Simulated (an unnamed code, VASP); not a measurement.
## MoSO (2H-MoOS, 1 layer) in two plane-wave programs

One calculation is typed for both programs; each brings its own data sets. How far apart do they land? Of the first pair: The structure shown is the start of the unnamed-code relaxation below; VASP solves that cell, so the two are compared at the walk's first step.

Main program and level: unnamed code; plane waves, with VASP 6.6.1 beside it; PBE.

**1. The starting structure**

The cell holds 3 atoms: 1 S, 1 Mo and 1 O. Cell: a = 3.004 Å, b = 3.004 Å, c = 18.862 Å, α = 90.0°, β = 90.0°, γ = 120.0°. Vacuum lies along c.

**2. The unnamed code: relaxation, PBE**

The unnamed code runs on its default PAW (the set named soft_2) files.

The two programs are compared at the cell with which this relaxation starts, whose forces are those of its first step.

input.yaml reads:

```yaml
crystal:
  lattice:
    - [3.003852, 0.0, 0.0]
    - [-1.501926, 2.6014121412, 0.0]
    - [0.0, 0.0, 18.8618158924]
  atoms:
    - { symbol: S, position: [0.3333333333, 0.6666666667, 0.4241373177] }
    - { symbol: Mo, position: [0.0, 0.0, 0.5163357838] }
    - { symbol: O, position: [0.3333333333, 0.6666666667, 0.5758626823] }
kpoints:
  mp_grid: { grid: [12, 12, 1] }
hamiltonian:
  xc: pbe
scf:
  occupations: { method: fermi_dirac, width: 0.05 }
  convergence: { dr2_threshold: 1.0e-08 }
efield:
  axis: 3
  dipole_correction: true
  ramp_position: 0.97
  ramp_width: 0.04
relax:
  f_tol: 0.01
  cell: { fix: [c, alpha, beta] }
output:
  write_potential: true
  write_density: true
  volumetric_format: npy
```

Command:

```bash
$ dft run input.yaml --threads 4 --pin off --max-ram 8192MiB --backend cpu --events-out ev --progress --plain --runs-dir out
```

Numbers of over 12 decimals in the logs are rounded to 6 here.

Log:

```text
Warning: relax.cell: scf.convergence.dr2_threshold = 1e-8 eV is looser than the 3e-10 eV advised for a relaxation that steers and ends on the stress (1e-10 eV for each atom of the cell: 3). What an SCF threshold leaves in a stress goes as its square root, and in the free energy as the threshold itself, and one threshold admits the most on a small cell: [figures from the program's tests cut] Set scf.convergence.dr2_threshold to 3e-10 eV or tighter. The threshold is an SCF's pass mark: one that does not reach it within its budget of iterations ends unconverged, or closes short of it on a stop that the run arms, and scf.convergence.dr2_threshold's page says what that costs each kind of run
Engine: dft, aarch64-unknown-linux-gnu
Pseudopotentials: kind: paw
Pseudopotential: S, paw, valence charge 6, recommended cutoff 420 eV (normal), S.paw
Pseudopotential: Mo, paw, valence charge 14, recommended cutoff 420 eV (normal), Mo.paw
Pseudopotential: O, paw, valence charge 6, recommended cutoff 420 eV (normal), O.paw
Functional definition: PBE
  parameter kappa = 0.804
  parameter beta = 0.066725
  exchange = pbe_x(kappa = kappa, mu = beta*pi^2/3)
  correlation = pbe_c(beta = beta)
Crystal: 3 atoms, lattice volume = 147.391 Å³
Basis set: ecut = 420 eV, 2787 PW (Γ), exchange–correlation on 48×48×256 points (8 copies of the dense FFT grid, shifted against one another)
Bands: 17, of which v1, the nominal top of the filled ones, is band 13 counted from 1 (12 counted from 0)
Symmetry: 6 space group operations
Space group: P3m1 (ITA 156), of the structure as read, at distance tolerance 5.3e-5 Å
k-points: 19 of 144 (time reversal used)
Non-local potential: S, projectors of the file, l = 0: 2, l = 1: 2, l = 2: 2
Non-local potential: Mo, projectors of the file, l = 0: 3, l = 1: 2, l = 2: 2, l = 3: 1
Non-local potential: O, projectors of the file, l = 0: 2, l = 1: 2, l = 2: 1
PAW form: soft (Blöchl's): semilocal exchange-correlation on the pseudo side does not see the compensation charge
PAW one-centre angular grid: S, 110 points (default); XC on 64 Gauss nodes
PAW one-centre angular grid: Mo, 590 points (default); XC on 64 Gauss nodes
PAW one-centre angular grid: O, 110 points (default); XC on 64 Gauss nodes
Initial density: superposition of atomic densities (neutral atoms: chi_scale 0, normalization atom), corrected by the library's trained network
Initial wavefunctions: pseudopotential atomic-orbital guess
Functional: x = pbe(κ = 0.804, μ = 0.219515), c = pbe(β = 0.066725)
SCF iter   1: F=—  HF=-6426.845474 eV  |F-HF|=—  |Δ(HF+E_count)|=         —  Δρ=5.39e-3  dr2=3.33e-2  ethr=1.77e-3  p=-0.039 e·Å  D=-4.83e-2 V/Å  ΔV_dip=0.91 eV  dr2_dipole=1.58e-3  V_vac-E_F(+/−)=5.92/5.01 eV  ⟨swp⟩=10.0  Hψ=2443  notcnv=0
efield: sawtooth ramp at fractional position 0.9700 (set: `efield.ramp_position`, or a place that a band, a saddle search or an elastic batch's reference lends), width 0.0400; the density the first Hamiltonian is built on has a dipole p = -0.039 e·Å; the dipole correction subtracts the counter field D = -4.83e-2 V/Å, which shifts the + side's vacuum level by +0.91 eV against the − side's; the planar-averaged density in the ramp window peaks in size at 2.4e-5 e/Å³
preconditioner: auto → none  [insulator: Δε(μ)=1.005 eV  Ē_g=9.052 eV  σ=0.050 eV  W_gap=1.00  n_scr=12 (ndim 8)  ℏωp=13.0 eV  f_vac=0.681  D(μ)=0.00/eV (n_scr^D=0)  ε∞_Penn≈3.1]
SCF iter   2: F=—  HF=-6426.848043 eV  |F-HF|=—  |Δ(HF+E_count)|=   2.57e-3  Δρ=3.91e-3  dr2=4.86e-2  ethr=1.28e-4  p=-0.065 e·Å  D=-7.94e-2 V/Å  ΔV_dip=1.50 eV  dr2_dipole=2.13e-3  V_vac-E_F(+/−)=5.86/4.36 eV  ⟨swp⟩=3.3  Hψ=796  notcnv=0
SCF iter   3: F=—  HF=-6426.859710 eV  |F-HF|=—  |Δ(HF+E_count)|=   1.17e-2  Δρ=4.58e-3  dr2=1.63e-1  ethr=1.28e-4  p=-0.047 e·Å  D=-5.78e-2 V/Å  ΔV_dip=1.09 eV  dr2_dipole=3.07e-2  V_vac-E_F(+/−)=5.91/4.82 eV  ⟨swp⟩=3.1  Hψ=592  notcnv=0  recentre
SCF iter   4: F=—  HF=-6426.845377 eV  |F-HF|=—  |Δ(HF+E_count)|=   1.43e-2  Δρ=2.30e-3  dr2=2.06e-2  ethr=1.28e-4  p=-0.070 e·Å  D=-8.61e-2 V/Å  ΔV_dip=1.62 eV  dr2_dipole=3.09e-3  V_vac-E_F(+/−)=5.99/4.37 eV  ⟨swp⟩=3.0  Hψ=615  notcnv=0
SCF iter   5: F=—  HF=-6426.844511 eV  |F-HF|=—  |Δ(HF+E_count)|=   8.66e-4  Δρ=9.05e-4  dr2=5.10e-4  ethr=7.93e-5  p=-0.068 e·Å  D=-8.38e-2 V/Å  ΔV_dip=1.58 eV  dr2_dipole=1.64e-5  V_vac-E_F(+/−)=5.96/4.38 eV  ⟨swp⟩=1.6  Hψ=416  notcnv=0
SCF iter   6: F=—  HF=-6426.844827 eV  |F-HF|=—  |Δ(HF+E_count)|=   3.17e-4  Δρ=2.38e-4  dr2=4.56e-5  ethr=1.96e-6  p=-0.071 e·Å  D=-8.75e-2 V/Å  ΔV_dip=1.65 eV  dr2_dipole=2.93e-6  V_vac-E_F(+/−)=5.98/4.33 eV  ⟨swp⟩=2.8  Hψ=553  notcnv=0
[...]
SCF iter   6: F=-6426.954266 eV  HF=-6426.954266 eV  |F-HF|=9.00e-11  |Δ(HF+E_count)|=   5.65e-9  Δρ=1.40e-6  dr2=1.05e-9  ethr=3.85e-11  p=-0.076 e·Å  D=-9.36e-2 V/Å  ΔV_dip=1.77 eV  dr2_dipole=2.08e-11  V_vac-E_F(+/−)=6.15/4.38 eV  ⟨swp⟩=11.0  Hψ=2420  notcnv=0
SCF 6 converged in 6 iterations: F = -6426.954266 eV  dr2 = 1.05e-9
relax step   6: F+E_penalty+E_count = -6426.95426608 eV  Δ(F+E_penalty+E_count) = +2.198e-5 eV  max|allowed force component| = 1.667e-3 eV/Å  Δτ_max = 0.0002 Å  P = -0.000 GPa  Ω = 147.024 Å³  energy of the carried Pulay correction = +2.000e-4 eV  fix = [c, alpha, beta]  reactions: c -0.003 GPa  (6 SCF iters, accepted)
Initial wavefunctions: pseudopotential atomic-orbital guess (no wavefunctions were taken with the density)
iter 1 solved again at ethr=7.66e-7 eV; its pass at ethr=3.10e-3 eV (dr2=1.99e-4 eV) is discarded
SCF iter   1: F=—  HF=-6426.953925 eV  |F-HF|=—  |Δ(HF+E_count)|=         —  Δρ=1.05e-5  dr2=2.87e-8  ethr=7.66e-7  p=-0.076 e·Å  D=-9.36e-2 V/Å  ΔV_dip=1.77 eV  dr2_dipole=5.88e-12  V_vac-E_F(+/−)=6.15/4.38 eV  ⟨swp⟩=4.0  Hψ=3459  notcnv=0
efield: sawtooth ramp at fractional position 0.9700 (set: `efield.ramp_position`, or a place that a band, a saddle search or an elastic batch's reference lends), width 0.0400; the density the first Hamiltonian is built on has a dipole p = -0.076 e·Å; the dipole correction subtracts the counter field D = -9.36e-2 V/Å, which shifts the + side's vacuum level by +1.77 eV against the − side's; the planar-averaged density in the ramp window peaks in size at 3.6e-6 e/Å³
eigensolver tolerance schedule: the retry pair's looser diagonalisation over-reported the residual by 6934.17 of it (diagonalisation noise at an unbounded share of the residual, at the tolerance the schedule requests for it); recorded, not acted on — ethr = c·dr2/N_el stays at c = 1.0e-1
preconditioner: auto → none  [insulator: Δε(μ)=1.087 eV  Ē_g=9.250 eV  σ=0.050 eV  W_gap=1.00  n_scr=12 (ndim 8)  ℏωp=13.0 eV  f_vac=0.685  D(μ)=0.00/eV (n_scr^D=0)  ε∞_Penn≈3.0]
SCF iter   2: F=—  HF=-6426.954022 eV  |F-HF|=—  |Δ(HF+E_count)|=   9.64e-5  Δρ=6.49e-6  dr2=4.95e-8  ethr=1.10e-10  p=-0.076 e·Å  D=-9.36e-2 V/Å  ΔV_dip=1.76 eV  dr2_dipole=3.97e-9  V_vac-E_F(+/−)=6.15/4.38 eV  ⟨swp⟩=4.3  Hψ=942  notcnv=0
SCF iter   3: F=—  HF=-6426.954022 eV  |F-HF|=—  |Δ(HF+E_count)|=   1.35e-8  Δρ=5.64e-6  dr2=1.32e-7  ethr=1.10e-10  p=-0.076 e·Å  D=-9.36e-2 V/Å  ΔV_dip=1.77 eV  dr2_dipole=2.91e-8  V_vac-E_F(+/−)=6.15/4.38 eV  ⟨swp⟩=2.0  Hψ=494  notcnv=0  recentre
SCF iter   4: F=—  HF=-6426.954022 eV  |F-HF|=—  |Δ(HF+E_count)|=   1.07e-8  Δρ=2.95e-6  dr2=2.67e-8  ethr=1.10e-10  p=-0.076 e·Å  D=-9.36e-2 V/Å  ΔV_dip=1.76 eV  dr2_dipole=4.19e-9  V_vac-E_F(+/−)=6.15/4.38 eV  ⟨swp⟩=2.5  Hψ=514  notcnv=0
SCF iter   5: F=-6426.954022 eV  HF=-6426.954022 eV  |F-HF|=1.39e-9  |Δ(HF+E_count)|=  5.43e-10  Δρ=1.12e-6  dr2=1.92e-9  ethr=3.85e-11  p=-0.076 e·Å  D=-9.36e-2 V/Å  ΔV_dip=1.77 eV  dr2_dipole=1.10e-10  V_vac-E_F(+/−)=6.15/4.38 eV  ⟨swp⟩=11.0  Hψ=2643  notcnv=0
SCF 7 converged in 5 iterations: F = -6426.954022 eV  dr2 = 1.92e-9
relax step   7: F+E_penalty+E_count = -6426.95402157 eV  Δ(F+E_penalty+E_count) = +2.445e-4 eV  max|allowed force component| = 1.644e-3 eV/Å  Δτ_max = 0.0000 Å  P = -0.002 GPa  Ω = 147.024 Å³  fix = [c, alpha, beta]  reactions: c +0.000 GPa  stress off target by 3.64e-3 GPa on what of the cell is left free  SCF on the basis re-selected at this cell (its energy is not comparable with the rows above)  (5 SCF iters)
basis re-selected at this cell: Δ(F+E_penalty+E_count) = +2.445e-4 eV, ΔP = -0.002 GPa vs the last step (what re-selecting the basis moved, of the pressure what is left beyond the Pulay correction that the steps carried, after the strain that the cell walked since its last selection, with what the two solves' SCF thresholds leave and, on support functions, any second-order correction that the steps lacked; it is no m [...]
WARN: The output density's exchange-correlation potential varies sharply where the density is thin. Do not read a vacuum level from v_tot or v_xc, or from such a field of the output density. On a cell that repeats whose density bears no net charge and no dipole along the vacuum's axis use v_es (v_loc + v_h of the components); under efield.dipole_correction with no amplitude use v_es + v_field, which holds any externa [...]
SCF converged after 5 iterations
Free energy (F): -6426.954022 eV
Harris-Foulkes:  -6426.954022 eV  (|F-HF|=1.39e-9)
Internal energy: -6426.954021 eV  (E = F + TS)
E sigma→0 (E₀):  -6426.954021 eV
Entropy (-TS):   -0.000001 eV (-0.000 meV/atom)
Fermi energy:    -0.133112 eV
Dipole field:    D = -0.093563 V/Å  (p = -0.076020 e·Å, saw-weighted, corrected)
Work function:   Φ+ = 6.1462 eV   Φ− = 4.3814 eV
Levels:          The Fermi level and band energies are counted from a zero that moves with the ramp; work functions are not
--- Per-component energies (eV) ---
  E_band       = -476.984771
  E_kinetic    = 722.100751
  E_local      = -17370.942973  (includes V_loc(G=0)·N_el)
  E_nonlocal   = 217.783925
  E_hartree    = 8273.472547
  E_xc         = -354.472756
  E_vxc        = -410.736228  (∫ρ·V_xc dr)
  E_paw        = -3958.428918  (= ΣΔE_a)
  E_vpaw       = -182.976328  (= ΣTr[D̂ρ^β])
  E_aug_tail   = 0.002449  (compensation charges beyond the density's cutoff)
  E_efield     = 0.003556  (sawtooth field / dipole correction)
  E_vefield    = 0.835595  (∫n·V_field dr)
  E_ewald      = 6043.527397
  E_smearing   = -0.000001  (= −TS)
  E_closure    = -0.000000  (closes the sum)
  Σ components = -6426.954022   (vs F -6426.954022, Δ=0.00e0)
--- Forces (eV/Å), atoms counted from 1 ---
  atom   1  S      0.00000000    -0.00000000     0.00048711
  atom   2  Mo     0.00000000    -0.00000000    -0.00165222
  atom   3  O      0.00000000    -0.00000000     0.00114084
  max |Σ_I F_I| component: 2.43e-5 eV/Å
--- Stress (GPa, compression-positive) ---
       -0.003641       0.000000       0.000000
        0.000000      -0.003641      -0.000000
        0.000000      -0.000000       0.000075
  P = ⅓ Tr σ = -0.0024 GPa (-0.024 kbar)
--- Band table (eV; the first three rows and the last of 19) ---
  k-point 0: bands = [... 9 lower, -3.9018, -2.8758, -2.8758, -0.6664, 1.3738, 1.3738, 1.9634, 1.9634]
  k-point 1: bands = [... 9 lower, -3.9408, -3.0150, -2.9799, -0.7930, 1.3186, 1.4192, 1.7364, 2.0200]
  k-point 2: bands = [... 9 lower, -4.2932, -3.2058, -3.1688, -1.2145, 1.1231, 1.3733, 1.6373, 2.3179]
  k-point 18: bands = [... 9 lower, -5.4247, -4.4724, -3.6851, -1.7067, 0.4202, 2.1064, 2.6133, 3.3065]
--- Relaxed structure (6 steps of the walk, 6 accepted, 1 SCFs on fresh bases) ---
  F+E_penalty+E_count = -6426.95402157 eV   max|allowed force component| = 1.644e-3 eV/Å   (the final SCF, on the basis selected at the relaxed cell)
  cell:  # Å, volume = 147.0238 Å³
    - [3.000107, -1.385962200207316e-19, 0]
    - [-1.500053, 2.598169, 0]
    - [0, 0, 18.8618158924]
  atoms:
    - { symbol: S, position: [0.333333, 0.666667, 0.427581] }
    - { symbol: Mo, position: [-2.495149634101545e-18, -3.7007434155248937e-17, 0.513930] }
    - { symbol: O, position: [0.333333, 0.666667, 0.574825] }
```

Elapsed: 8.9 s, on 4 threads of Arm Neoverse V2, shared host; peak memory 0.42 GiB.

**3. VASP: single point, PBE, start cell, pair 1**

The same cell, functional, mesh and smearing now go to VASP, with its own data sets.

Lines of VASP's logs that name or quote its potential files are left out.

INCAR reads:

```
SYSTEM = MoSO
PREC = Accurate
ENCUT = 520
EDIFF = 1E-06
NELM = 120
ISMEAR = -1
SIGMA = 0.05
LREAL = .FALSE.
ALGO = Normal
GGA = PE
NBANDS = 19
LASPH = .TRUE.
LORBIT = 11
LWAVE = .FALSE.
LCHARG = .FALSE.
ISIF = 2
LDIPOL = .TRUE.
IDIPOL = 3
DIPOL = 0.5 0.5 0.506
LVHAR = .TRUE.
GGA_COMPAT = .FALSE.
EFERMI = MIDGAP
NELMDL = -8
```

POSCAR reads:

```
MoSO
1.0
    3.0038520000      0.0000000000      0.0000000000
   -1.5019260000      2.6014120000      0.0000000000
    0.0000000000      0.0000000000     18.8618160000
S Mo O
1 1 1
Direct
    0.3333333974      0.6666667948      0.4241373153
    0.0000000000      0.0000000000      0.5163357547
    0.3333333974      0.6666667948      0.5758626847
```

KPOINTS reads:

```
Automatic mesh
0
Gamma
12 12 1
0 0 0
```

The projector-augmented-wave data sets are S, Mo_sv and O (PBE family, release 64).

Command:

```bash
$ mpirun -np 1 vasp_std
```

Log:

```text
[banner, memory and clock lines left out]
running    1 mpi-ranks, on    1 nodes
 distrk:  each k-point on    1 cores,    1 groups
 distr:  one band on    1 cores,    1 groups

 POSCAR found type information on POSCAR S MoO
 POSCAR found :  3 types and       3 ions
 LDA part: xc-table for (Slater+PW92), standard interpolation
 POSCAR, INCAR and KPOINTS ok, starting setup
 FFT: planning ... GRIDC
 FFT: planning ... GRID_SOFT
 FFT: planning ... GRID
 WAVECAR not read
 entering main loop
       N       E                     dE             d eps       ncg     rms          rms(c)
DAV:   1     0.190918270630E+03    0.19092E+03   -0.14067E+04   906   0.112E+03
DAV:   2    -0.141528700749E+02   -0.20507E+03   -0.20141E+03   954   0.278E+02
DAV:   3    -0.270368820448E+02   -0.12884E+02   -0.12745E+02   941   0.683E+01
DAV:   4    -0.272363401628E+02   -0.19946E+00   -0.19793E+00   941   0.835E+00
DAV:   5    -0.272396272925E+02   -0.32871E-02   -0.32865E-02   916   0.101E+00
DAV:   6    -0.272397105778E+02   -0.83285E-04   -0.83281E-04   949   0.153E-01
DAV:   7    -0.272397140699E+02   -0.34921E-05   -0.34919E-05   982   0.255E-02
DAV:   8    -0.272397142429E+02   -0.17308E-06   -0.17319E-06   884   0.494E-03    0.277E+01
DAV:   9    -0.246618853196E+02    0.25778E+01   -0.25725E+01   809   0.362E+01    0.905E+00
DAV:  10    -0.242382415255E+02    0.42364E+00   -0.11833E+01   812   0.219E+01    0.816E+00
DAV:  11    -0.238761419102E+02    0.36210E+00   -0.28125E+00   784   0.994E+00    0.188E+00
DAV:  12    -0.238443021531E+02    0.31840E-01   -0.27858E-01   875   0.330E+00    0.757E-01
DAV:  13    -0.238427911807E+02    0.15110E-02   -0.29614E-02   859   0.122E+00    0.547E-01
DAV:  14    -0.238409320181E+02    0.18592E-02   -0.12493E-02   897   0.730E-01    0.117E-01
[...]
DAV:  19    -0.238407570910E+02   -0.87217E-04   -0.25174E-05   830   0.238E-02    0.119E-02
DAV:  20    -0.238407749348E+02   -0.17844E-04   -0.56693E-06   928   0.174E-02    0.736E-03
DAV:  21    -0.238407999556E+02   -0.25021E-04   -0.80058E-06   837   0.161E-02    0.391E-03
DAV:  22    -0.238408138357E+02   -0.13880E-04   -0.13180E-06   782   0.653E-03    0.214E-03
DAV:  23    -0.238408296812E+02   -0.15845E-04   -0.58544E-07   691   0.292E-03    0.234E-03
DAV:  24    -0.238408366342E+02   -0.69530E-05   -0.24990E-07   705   0.247E-03    0.138E-03
DAV:  25    -0.238408426091E+02   -0.59749E-05   -0.31175E-07   721   0.207E-03    0.582E-04
DAV:  26    -0.238408434827E+02   -0.87368E-06   -0.19221E-08   523   0.660E-04
   1 F= -.23840843E+02 E0= -.23840843E+02  d E =-.180449E-05
```

[end of part 1 of 2]

[Lines on the potential files, build, host, timing and source positions are cut from VASP's logs without a mark.]

[Logs are printed without paths, hosts, clocks, repeated set-up lines and the standing remarks that a program may print on its own settings, such as how far it seeks lower states.]

[Hosts, paths, dates, database ids (printed as entryN), source tags and the programs' standing remarks are cut or masked in the printed files.]

[VASP runs that did not converge can be left out without a line of their own.]
